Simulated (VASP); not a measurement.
Consider the following.

```xyz
2
Lattice="0.0000 2.0528 2.0528 2.0528 0.0000 2.0528 2.0528 2.0528 0.0000" Properties=species:S:1:pos:R:3 pbc="T T T"
V      0.0000     0.0000     0.0000
N      2.0528     2.0528     2.0528
```

Level of theory: r2SCAN meta-GGA, VASP's PBE PAW potentials (set 64) (plane waves; VASP). Settings: 520 eV cut-off, 17×17×17 Γ-centred mesh, tetrahedra with Blöchl corrections, potentials V_sv N.

**Question.** Give the energies of bands 6 to 12 at the high-symmetry points, in eV from the Fermi level.

**Answer.** 
```tsv
band	Γ	X	U	L	W
6	-2.49	-7.06	-6.89	-9.36	-6.58
7	-2.49	-3.98	-6.89	-6.50	-6.58
8	-2.49	-3.98	-5.40	-6.50	-6.37
9	-1.59	-3.90	-1.21	0.62	0.14
10	-1.59	0.62	0.88	0.62	0.14
11	-1.59	1.25	1.35	1.55	1.25
12	-0.40	1.25	2.87	5.34	2.35
```

It has no gap at this level: it comes out as a metal or semimetal.

The compound is VN in the rock salt structure, which distorts at low temperature. It was relaxed first. The run is not spin-polarised, so no magnetic state was tried. VASP warned that the highest band is occupied, so more bands are needed.
